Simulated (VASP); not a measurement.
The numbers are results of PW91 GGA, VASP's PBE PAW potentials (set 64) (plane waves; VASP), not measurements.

VASP ran on this input.

KPOINTS:
```
Automatic
0
G
  7 7 7
0 0 0
```

INCAR:
```
! general
SYSTEM   =  TlBr
PREC     =  Accurate
ENCUT    =  520
LREAL    =  .FALSE.   ! projection in real space or not
LASPH    =  .TRUE.   ! aspherical one-centre terms

! electronic loop
EDIFF    =  1E-7
NELM     =  100
ALGO     =  Normal
LMAXMIX  =  4   ! l cut-off of mixed one-centre charges

! smearing
ISMEAR   =  0   ! Gaussian
SIGMA    =  0.05

! functional
GGA      =  91   ! PW91

! ions
ISIF     =  2   ! forces and stress, cell fixed

! output
LWAVE    =  .FALSE.
LCHARG   =  .FALSE.
```

POSCAR:
```
TlBr
1
    4.1134952148     0.0000000000     0.0000000000
    0.0000000000     4.1134952148     0.0000000000
    0.0000000000     0.0000000000     4.1134952148
Tl Br
1 1
Direct
  0.0000000000   0.0000000000   0.0000000000
  0.5000000000   0.5000000000   0.5000000000
```

POTCAR, in this order: Tl_d Br (PBE.64 set). Program: vasp_std.

Output

OUTCAR:
```
 ion  position               nearest neighbor table
   1  0.000  0.000  0.000-
   2  0.500  0.500  0.500-
  LATTYP: Found a simple cubic cell.
 ALAT       =     4.1134952148
 Subroutine PRICEL returns:
 Original cell was already a primitive cell.
 Subroutine GETGRP returns: Found 48 space group operations
The static configuration has the point symmetry O_h .
The dynamic configuration has the point symmetry O_h .
 Subroutine INISYM returns: Found 48 space group operations
 Subroutine IBZKPT returns following result:
 Found     20 irreducible k-points:

 Following reciprocal coordinates:
            Coordinates               Weight
  0.000000  0.000000  0.000000      1.000000
  0.142857  0.000000  0.000000      6.000000
  0.285714  0.000000  0.000000      6.000000
  0.428571  0.000000  0.000000      6.000000
  0.142857  0.142857  0.000000     12.000000
  0.285714  0.142857  0.000000     24.000000
  0.428571  0.142857  0.000000     24.000000
  0.285714  0.285714  0.000000     12.000000
  0.428571  0.285714  0.000000     24.000000
...
```

OSZICAR:
```
       N       E                     dE             d eps       ncg     rms          rms(c)
DAV:   1     0.985967136832E+02    0.98597E+02   -0.95814E+03   560   0.122E+03
DAV:   2    -0.156232867497E+01   -0.10016E+03   -0.96775E+02   680   0.244E+02
DAV:   3    -0.592048155651E+01   -0.43582E+01   -0.43495E+01   632   0.458E+01
DAV:   4    -0.594452374402E+01   -0.24042E-01   -0.24040E-01   620   0.414E+00
DAV:   5    -0.594475539098E+01   -0.23165E-03   -0.23165E-03   704   0.412E-01    0.228E+00
DAV:   6    -0.562324064546E+01    0.32151E+00   -0.57655E-01   640   0.441E+00    0.129E+00
DAV:   7    -0.558895839451E+01    0.34282E-01   -0.19196E-01   590   0.218E+00    0.813E-01
DAV:   8    -0.558969805457E+01   -0.73966E-03   -0.23834E-02   602   0.108E+00    0.138E-01
DAV:   9    -0.558932743884E+01    0.37062E-03   -0.26183E-03   656   0.280E-01    0.892E-02
DAV:  10    -0.558953197308E+01   -0.20453E-03   -0.54812E-04   572   0.122E-01    0.327E-02
DAV:  11    -0.558952404416E+01    0.79289E-05   -0.46671E-05   644   0.487E-02    0.100E-02
DAV:  12    -0.558952498040E+01   -0.93624E-06   -0.35105E-06   614   0.131E-02    0.284E-03
DAV:  13    -0.558952512379E+01   -0.14339E-06   -0.34434E-07   644   0.420E-03    0.587E-04
DAV:  14    -0.558952517641E+01   -0.52619E-07   -0.19031E-08   322   0.108E-03
   1 F= -.55895252E+01 E0= -.55895252E+01  d E =-.242708E-11
```

**OUTCAR**
```
------------------------ aborting loop because EDIFF is reached ----------------------------------------
  FORCE on cell =-STRESS in cart. coord.  units (eV):
  Direction    XX          YY          ZZ          XY          YZ          ZX
  --------------------------------------------------------------------------------------
  Total       -0.4399145     -0.4399145     -0.4399145      0.0000000     -0.0000000      0.0000000
  in kB      -10.1261864    -10.1261864    -10.1261864      0.0000000     -0.0000000      0.0000000
  external PRESSURE =     -10.1261864 kB  Pullay stress =       0.0000000 kB
  volume of cell :       69.60
      direct lattice vectors                 reciprocal lattice vectors
     4.113495215  0.000000000  0.000000000     0.243102264  0.000000000  0.000000000
     0.000000000  4.113495215  0.000000000     0.000000000  0.243102264  0.000000000
     0.000000000  0.000000000  4.113495215     0.000000000  0.000000000  0.243102264
  FREE ENERGIE OF THE ION-ELECTRON SYSTEM (eV)
  ---------------------------------------------------
  free  energy   TOTEN  =        -5.5895251764 eV

  energy  without entropy=       -5.5895251764  energy(sigma->0) =       -5.58952518
```
(Selected blocks of OUTCAR.)

The compound is TlBr in the CsCl type structure. This cell is one point of a volume scan, at 1.06 of the reference volume.
